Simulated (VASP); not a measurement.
Input of a VASP 6.6.1 run:

The input INCAR:

```
  ALGO = Normal
  EDIFF = 1E-7
  ENCUT = 520
  GGA = RP
  ISIF = 2
  ISMEAR = -1
  LASPH = T
  LCHARG = F
  LMAXMIX = 4
  LREAL = F
  LWAVE = F
  NBANDS = 15
  NELM = 100
  PREC = Accurate
  SIGMA = 0.05
```

KPOINTS

```
k-points
0
Gamma
  7 7 7
```

File POSCAR:

```
CsRe
1.0
    0.0000000000      3.4223023900      3.4223023900
    3.4223023900      0.0000000000      3.4223023900
    3.4223023900      3.4223023900      0.0000000000
Cs Re
1 1
Direct
    0.2500000000      0.2500000000      0.2500000000
    0.5000000000      0.5000000000      0.5000000000
```

File KPOINTS_OPT:

```
path GXWKGLUWLK,UX
10
line-mode
reciprocal
 0.0000000000  0.0000000000  0.0000000000  G
 0.5000000000  0.0000000000  0.5000000000  X

 0.5000000000  0.0000000000  0.5000000000  X
 0.5000000000  0.2500000000  0.7500000000  W

 0.5000000000  0.2500000000  0.7500000000  W
 0.3750000000  0.3750000000  0.7500000000  K

 0.3750000000  0.3750000000  0.7500000000  K
 0.0000000000  0.0000000000  0.0000000000  G

 0.0000000000  0.0000000000  0.0000000000  G
 0.5000000000  0.5000000000  0.5000000000  L

 0.5000000000  0.5000000000  0.5000000000  L
 0.6250000000  0.2500000000  0.6250000000  U

 0.6250000000  0.2500000000  0.6250000000  U
 0.5000000000  0.2500000000  0.7500000000  W

 0.5000000000  0.2500000000  0.7500000000  W
 0.5000000000  0.5000000000  0.5000000000  L

 0.5000000000  0.5000000000  0.5000000000  L
 0.3750000000  0.3750000000  0.7500000000  K

 0.6250000000  0.2500000000  0.6250000000  U
 0.5000000000  0.0000000000  0.5000000000  X
```

Potentials or basis: VASP PAW PBE potentials, release 64 (Cs_sv, Re).

Command:

```bash
$ cat potpaw_PBE.64/Cs_sv/POTCAR potpaw_PBE.64/Re/POTCAR > POTCAR
$ mpirun -np 1 vasp_std > vasp.out
```

(1) What does it give for the pressure?

(2) Predict the band gap along the path.

Answers

(1) 0.5 GPa.

(2) none (metal or under the smearing width).

Caveat: the PAW data sets were made with another functional, which shifts forces and pressure a little; spin-orbit coupling is left out, which moves the levels of the heavy elements.

Timing: the RPBE band structure behind this (2 atoms in its input) took 96 s of wall time on one MPI rank of Intel Xeon Platinum 8259CL (Skylake/Cascade Lake). The host was shared with other jobs.
